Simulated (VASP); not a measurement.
# A VASP study of CrPbO3 (PBEsol + U): structure first, properties next, part 3 of 9

What structure and properties does PBEsol + U give CrPbO3, and how near are they to the measured ones? The start is a computed cell from the Materials Project.

VASP 6.6.1, plane waves and PAW; the level of theory is named at each step.

So far, largest spin moment in the PAW sphere (μB): step 2 (magnetic order: ferromagnetic) 2.52; step 3 (magnetic order: antiferromagnetic, q = (0, 0, 1/2)) 2.48.

### Step 4. Magnetic order: antiferromagnetic, q = (1/2, 1/2, 1/2)

Level of this step: PBEsol, DFT+U (Cr d 4 eV), spin-polarised from an antiferromagnetic start; plane waves and PAW (Cr_pv, Pb_d, O) (VASP).

Next, a pattern with opposite moments, which needs a doubled cell; q is given in the reciprocal vectors of the primitive cell.

INCAR reads:

```
SYSTEM = CrPbO3
PREC = Accurate
ENCUT = 520
EDIFF = 1E-06
NELM = 100
ISMEAR = 0
SIGMA = 0.05
LREAL = .FALSE.
ALGO = Normal
GGA = PS
NBANDS = 59
ISPIN = 2
MAGMOM = 3 -3 0 0 0 0 0 0 0 0
LDAU = .TRUE.
LDAUTYPE = 2
LDAUL = 2 -1 -1
LDAUU = 4 0 0
LDAUJ = 0 0 0
LDAUPRINT = 1
LASPH = .TRUE.
LMAXMIX = 4
LORBIT = 11
LWAVE = .FALSE.
LCHARG = .FALSE.
KPAR = 8
ISIF = 2
```

POSCAR reads:

```
CrPbO3
1.0
    7.8341140000      0.0000000000      0.0000000000
    3.9170570000      3.9170570000      0.0000000000
    3.9170570000      0.0000000000      3.9170570000
Cr Pb O
2 2 6
Direct
    0.0000000000      0.0000000000      0.0000000000
    0.5000000000      0.0000000000      0.0000000000
    0.7500000000      0.5000000000      0.5000000000
    0.2500000000      0.5000000000      0.5000000000
    0.7500000000      0.0000000000      0.5000000000
    0.2500000000      0.0000000000      0.5000000000
    0.7500000000      0.5000000000      0.0000000000
    0.2500000000      0.5000000000      0.0000000000
    0.2500000000      0.0000000000      0.0000000000
    0.7500000000      0.0000000000      0.0000000000
```

KPOINTS reads:

```
Automatic mesh
0
Gamma
6 6 6
0 0 0
```

Potentials, in the order of the species: Cr_pv, Pb_d and O (PBE family, release 64).

Run with:

```sh
mpirun -np 8 vasp_std
```

Log:

```text
[... set-up lines as in an earlier step ...]
 entering main loop
       N       E                     dE             d eps       ncg     rms          rms(c)
DAV:   1     0.125626996511E+04    0.12563E+04   -0.43784E+04  3776   0.182E+03
DAV:   2     0.119494475818E+03   -0.11368E+04   -0.10575E+04  4033   0.534E+02
DAV:   3    -0.722935710169E+02   -0.19179E+03   -0.18024E+03  4462   0.226E+02
DAV:   4    -0.860253716340E+02   -0.13732E+02   -0.13490E+02  4589   0.618E+01
DAV:   5    -0.865743431342E+02   -0.54897E+00   -0.54802E+00  4783   0.129E+01    0.399E+01
DAV:   6    -0.778233497940E+02    0.87510E+01   -0.16466E+02  4713   0.681E+01    0.447E+01
DAV:   7    -0.700648163900E+02    0.77585E+01   -0.67186E+01  3972   0.728E+01    0.174E+01
DAV:   8    -0.686775545275E+02    0.13873E+01   -0.73126E+00  4063   0.153E+01    0.640E+00
DAV:   9    -0.684662560755E+02    0.21130E+00   -0.22861E+00  4817   0.907E+00    0.446E+00
DAV:  10    -0.685236854669E+02   -0.57429E-01   -0.47930E-01  4984   0.398E+00    0.316E+00
DAV:  11    -0.685040710519E+02    0.19614E-01   -0.83944E-02  4976   0.191E+00    0.123E+00
DAV:  12    -0.685044966881E+02   -0.42564E-03   -0.35456E-02  4806   0.166E+00    0.281E-01
DAV:  13    -0.685058900146E+02   -0.13933E-02   -0.85336E-03  5198   0.508E-01    0.174E-01
DAV:  14    -0.685059716111E+02   -0.81596E-04   -0.10067E-03  4913   0.208E-01    0.131E-01
DAV:  15    -0.685061525044E+02   -0.18089E-03   -0.23519E-04  5115   0.103E-01    0.464E-02
DAV:  16    -0.685061678869E+02   -0.15383E-04   -0.81501E-05  4744   0.453E-02    0.193E-02
DAV:  17    -0.685061693705E+02   -0.14836E-05   -0.12077E-05  3791   0.190E-02    0.167E-02
DAV:  18    -0.685061687316E+02    0.63898E-06   -0.24604E-06  2969   0.123E-02
   1 F= -.68506169E+02 E0= -.68499535E+02  d E =-.132677E-01  mag=     0.0000
```

Wall time 81 s (8 MPI ranks of AMD EPYC 7R43, shared host); peak memory 3.7 GiB; 11 min of CPU time.

From OUTCAR (step 4):

```text
  LATTYP: Found a face centered cubic cell.
 ALAT       =     7.8341140000

The static configuration has the point symmetry O_h .

 Found     16 irreducible k-points:

   k-points           NKPTS =     16   k-points in BZ     NKDIM =     16   number of bands    NBANDS=     59

   dimension x,y,z NGX =    60 NGY =   42 NGZ =   42
   dimension x,y,z NGXF=   120 NGYF=   84 NGZF=   84

   ENCUT  =  520.0 eV  38.22 Ry    6.18 a.u.  14.57 10.30 10.30*2*pi/ulx,y,z

   NELECT =      88.0000    total number of electrons

atom =   1  type =  1  l = 2

 onsite density matrix

spin component  1

  0.8548 -0.0000 -0.0000  0.0000 -0.0000
 -0.0000  0.8548 -0.0000 -0.0000 -0.0000
 -0.0000 -0.0000  0.3421  0.0000 -0.0000
  0.0000 -0.0000  0.0000  0.8548 -0.0000
 -0.0000 -0.0000 -0.0000 -0.0000  0.3421

spin component  2

  0.0820  0.0000  0.0000 -0.0000  0.0000
  0.0000  0.0820  0.0000  0.0000  0.0000
  0.0000  0.0000  0.2434 -0.0000  0.0000
 -0.0000  0.0000 -0.0000  0.0820  0.0000
  0.0000  0.0000  0.0000  0.0000  0.2434

 occupancies and eigenvectors

  o =  0.0820  v =  0.0000  0.0000  0.0000  0.0000  0.0000  0.9999 -0.0114 -0.0000  0.0032 -0.0000      0.0000  0.0000  0.0000  0.0000  0.0000  0.0000  0.0000  0.0000  0.0000  0.0000
  o =  0.0820  v =  0.0000  0.0000  0.0000  0.0000  0.0000 -0.0114 -0.9999  0.0000  0.0102 -0.0000      0.0000  0.0000  0.0000  0.0000  0.0000  0.0000  0.0000  0.0000  0.0000  0.0000
  o =  0.0820  v =  0.0000  0.0000  0.0000  0.0000  0.0000  0.0031 -0.0103  0.0000 -0.9999 -0.0000      0.0000  0.0000  0.0000  0.0000  0.0000  0.0000  0.0000  0.0000  0.0000  0.0000
  o =  0.2434  v =  0.0000  0.0000  0.0000  0.0000  0.0000  0.0000 -0.0000  0.9996  0.0000 -0.0280      0.0000  0.0000  0.0000  0.0000  0.0000  0.0000  0.0000  0.0000  0.0000  0.0000
  o =  0.2434  v =  0.0000  0.0000  0.0000  0.0000  0.0000 -0.0000  0.0000 -0.0280  0.0000 -0.9996      0.0000  0.0000  0.0000  0.0000  0.0000  0.0000  0.0000  0.0000  0.0000  0.0000
  o =  0.3421  v =  0.0000  0.0000  0.9951  0.0000  0.0993  0.0000  0.0000  0.0000  0.0000  0.0000      0.0000  0.0000  0.0000  0.0000  0.0000  0.0000  0.0000  0.0000  0.0000  0.0000
  o =  0.3421  v =  0.0000 -0.0000  0.0993 -0.0000 -0.9951  0.0000  0.0000  0.0000  0.0000  0.0000      0.0000  0.0000  0.0000  0.0000  0.0000  0.0000  0.0000  0.0000  0.0000  0.0000
  o =  0.8548  v =  0.0000  0.8261 -0.0000 -0.5635 -0.0000  0.0000  0.0000  0.0000  0.0000  0.0000      0.0000  0.0000  0.0000  0.0000  0.0000  0.0000  0.0000  0.0000  0.0000  0.0000
  o =  0.8548  v =  0.0000  0.5635 -0.0000  0.8261 -0.0000  0.0000  0.0000  0.0000  0.0000  0.0000      0.0000  0.0000  0.0000  0.0000  0.0000  0.0000  0.0000  0.0000  0.0000  0.0000
  o =  0.8548  v =  1.0000  0.0000  0.0000  0.0000  0.0000  0.0000  0.0000  0.0000  0.0000  0.0000      0.0000  0.0000  0.0000  0.0000  0.0000  0.0000  0.0000  0.0000  0.0000  0.0000

atom =   2  type =  1  l = 2

 onsite density matrix

spin component  1

  0.0820  0.0000 -0.0000 -0.0000  0.0000
  0.0000  0.0820  0.0000  0.0000 -0.0000
 -0.0000  0.0000  0.2434 -0.0000  0.0000
 -0.0000  0.0000 -0.0000  0.0820  0.0000
  0.0000 -0.0000  0.0000  0.0000  0.2434

spin component  2

  0.8548 -0.0000  0.0000  0.0000  0.0000
 -0.0000  0.8548 -0.0000  0.0000  0.0000
  0.0000 -0.0000  0.3421  0.0000 -0.0000
  0.0000  0.0000  0.0000  0.8548 -0.0000
  0.0000  0.0000 -0.0000 -0.0000  0.3421

 occupancies and eigenvectors

  o =  0.0820  v = -0.0051  0.9989 -0.0000 -0.0474 -0.0000  0.0000  0.0000  0.0000  0.0000  0.0000      0.0000  0.0000  0.0000  0.0000  0.0000  0.0000  0.0000  0.0000  0.0000  0.0000
  o =  0.0820  v =  0.9999  0.0058  0.0000  0.0134 -0.0000  0.0000  0.0000  0.0000  0.0000  0.0000      0.0000  0.0000  0.0000  0.0000  0.0000  0.0000  0.0000  0.0000  0.0000  0.0000
  o =  0.0820  v = -0.0136  0.0473  0.0000  0.9988  0.0000  0.0000  0.0000  0.0000  0.0000  0.0000      0.0000  0.0000  0.0000  0.0000  0.0000  0.0000  0.0000  0.0000  0.0000  0.0000
  o =  0.2434  v =  0.0000 -0.0000 -0.9999  0.0000  0.0164  0.0000  0.0000  0.0000  0.0000  0.0000      0.0000  0.0000  0.0000  0.0000  0.0000  0.0000  0.0000  0.0000  0.0000  0.0000
  o =  0.2434  v =  0.0000  0.0000  0.0164 -0.0000  0.9999  0.0000  0.0000  0.0000  0.0000  0.0000      0.0000  0.0000  0.0000  0.0000  0.0000  0.0000  0.0000  0.0000  0.0000  0.0000
  o =  0.3421  v =  0.0000  0.0000  0.0000  0.0000  0.0000  0.0000 -0.0000  0.9998  0.0000  0.0189      0.0000  0.0000  0.0000  0.0000  0.0000  0.0000  0.0000  0.0000  0.0000  0.0000
  o =  0.3421  v =  0.0000  0.0000  0.0000  0.0000  0.0000  0.0000  0.0000 -0.0189  0.0000  0.9998      0.0000  0.0000  0.0000  0.0000  0.0000  0.0000  0.0000  0.0000  0.0000  0.0000
  o =  0.8548  v =  0.0000  0.0000  0.0000  0.0000  0.0000  0.0000  0.1448  0.0000 -0.9895  0.0000      0.0000  0.0000  0.0000  0.0000  0.0000  0.0000  0.0000  0.0000  0.0000  0.0000
  o =  0.8548  v =  0.0000  0.0000  0.0000  0.0000  0.0000  1.0000  0.0000  0.0000  0.0000  0.0000      0.0000  0.0000  0.0000  0.0000  0.0000  0.0000  0.0000  0.0000  0.0000  0.0000
  o =  0.8548  v =  0.0000  0.0000  0.0000  0.0000  0.0000  0.0000 -0.9895 -0.0000 -0.1448 -0.0000      0.0000  0.0000  0.0000  0.0000  0.0000  0.0000  0.0000  0.0000  0.0000  0.0000

 E-fermi :   5.8909

 spin component 1
 k-point     1 :       0.0000    0.0000    0.0000
  band No.  band energies     occupation
    ...
     41       4.8688      1.00000
     42       4.8688      1.00000
     43       5.6524      1.00000
     44       5.6524      1.00000
     45       5.6524      1.00000
     46       8.3764      0.00000
     47       8.3766      0.00000
     48       9.9877      0.00000
     49       9.9878      0.00000
     50       9.9878      0.00000
    ...

 k-point     2 :       0.1667    0.0000    0.0000
  band No.  band energies     occupation
    ...
     41       4.9674      1.00000
     42       5.1748      1.00000
     43       5.5289      1.00000
     44       5.5289      1.00000
     45       5.5675      1.00000
     46       8.6546      0.00000
     47       8.6549      0.00000
     48       9.9211      0.00000
     49      10.0122      0.00000
     50      10.0123      0.00000
    ...

 k-point     3 :       0.3333    0.0000    0.0000
  band No.  band energies     occupation
    ...
     41       5.0995      1.00000
     42       5.3354      1.00000
     43       5.3355      1.00000
     44       5.3428      1.00000
     45       5.7869      0.99837
     46       9.2618      0.00000
     47       9.2620      0.00000
     48       9.6823      0.00000
     49      10.0746      0.00000
     50      10.0746      0.00000
    ...

 k-point     4 :       0.5000    0.0000    0.0000
  band No.  band energies     occupation
    ...
     40       4.9349      1.00000
     41       5.0506      1.00000
     42       5.0522      1.00000
     43       5.3873      1.00000
     44       5.3874      1.00000
     45       6.1818      0.00000
     46       9.3798      0.00000
     47       9.6581      0.00000
     48       9.6584      0.00000
     49      10.0783      0.00000
    ...

  Total       -5.4486690     -5.4486690     -5.4486690      0.0000000     -0.0000000      0.0000000
  in kB      -72.6258682    -72.6258682    -72.6258682      0.0000000     -0.0000000      0.0000000
  external PRESSURE =     -72.6258682 kB  Pullay stress =       0.0000000 kB

  energy-cutoff  :      520.00
  volume of cell :      120.20
      direct lattice vectors                 reciprocal lattice vectors
     7.834114000  0.000000000  0.000000000     0.127646853 -0.127646853 -0.127646853
     3.917057000  3.917057000  0.000000000     0.000000000  0.255293706  0.000000000
     3.917057000  0.000000000  3.917057000     0.000000000  0.000000000  0.255293706

 POSITION                                       TOTAL-FORCE (eV/Angst)
 -----------------------------------------------------------------------------------
      0.00000      0.00000      0.00000        -0.000000      0.000000     -0.000000
      3.91706      0.00000      0.00000        -0.000000      0.000000     -0.000000
      9.79264      1.95853      1.95853         0.000000     -0.000000      0.000000
      5.87559      1.95853      1.95853         0.000000      0.000000      0.000000
      7.83411      0.00000      1.95853         0.000000      0.000000      0.000000
      3.91706      0.00000      1.95853        -0.000000      0.000000      0.000000
      7.83411      1.95853      0.00000         0.000000     -0.000000     -0.000000
      3.91706      1.95853      0.00000        -0.000000     -0.000000     -0.000000
      1.95853      0.00000      0.00000        -0.000000      0.000000     -0.000000
      5.87559      0.00000      0.00000         0.000000      0.000000     -0.000000
 -----------------------------------------------------------------------------------
    total drift:                               -0.000000      0.000000      0.000000

  FREE ENERGIE OF THE ION-ELECTRON SYSTEM (eV)
  ---------------------------------------------------
  free  energy   TOTEN  =       -68.5061687316 eV

  energy  without entropy=      -68.4929010622  energy(sigma->0) =      -68.49953490

 total charge
# of ion       s       p       d       tot
------------------------------------------
    1        0.319   6.396   3.948  10.663
    2        0.319   6.396   3.948  10.663
    3        1.453   0.375   9.863  11.692
    4        1.453   0.375   9.863  11.692
    5        1.566   3.392   0.000   4.958
    6        1.566   3.392   0.000   4.958
    7        1.566   3.392   0.000   4.958
    8        1.566   3.392   0.000   4.958
    9        1.566   3.392   0.000   4.958
   10        1.566   3.392   0.000   4.958
--------------------------------------------------
tot         12.941  33.897  27.622  74.459

 magnetization (x)
# of ion       s       p       d       tot
------------------------------------------
    1        0.017   0.032   2.511   2.561
    2       -0.017  -0.032  -2.511  -2.561
    3        0.000   0.000   0.000   0.000
    4        0.000   0.000   0.000   0.000
    5        0.000   0.000   0.000   0.000
    6        0.000   0.000   0.000   0.000
    7        0.000   0.000   0.000   0.000
    8        0.000   0.000   0.000   0.000
    9        0.000   0.000   0.000   0.000
   10        0.000   0.000   0.000   0.000
--------------------------------------------------
tot          0.000   0.000   0.000   0.000

[... 1 part as in an earlier step ...]

[... 6 further parts left out ...]
```

At this level the cell is under a tension of 7.3 GPa, so at these settings it is away from equilibrium.

Numbers from this step:

```yaml
electronic_steps: 18
irreducible_k_points: 16
symmetry_operations: 48
free_energy_toten: -68.5062 eV
energy_at_zero_smearing: -68.4995 eV
fermi_energy: 5.891 eV
pressure: -7.263 GPa
```

Spin moment in the PAW sphere by atom:

| atom | spin moment in the PAW sphere (μB) |
| --- | --- |
| Cr1 | 2.56 |
| Cr2 | -2.56 |
| Pb3 | 0.00 |
| Pb4 | 0.00 |
| O5 | 0.00 |
| O6 | 0.00 |
| O7 | 0.00 |
| O8 | 0.00 |
| O9 | 0.00 |
| O10 | 0.00 |

The energy lies +18.0 meV an atom from the first pattern. The run ends antiferromagnetic with a largest moment of 2.56 μB, and the mesh shows no gap.

[end of part 3 of 9]

[Lines on the potential files, build, host, timing and source positions are cut from VASP's logs without a mark.]

[Logs are printed without paths, hosts, clocks, repeated set-up lines and the standing remarks that a program may print on its own settings, such as how far it seeks lower states.]

[Hosts, paths, dates, database ids (printed as entryN), source tags and the programs' standing remarks are cut or masked in the printed files.]

[A measured line is paired with the nearest computed mode of its activity, which favours agreement.]

[In band tables of VASP the shares of atoms and orbitals are scaled to a sum of 1 inside the atoms' spheres.]
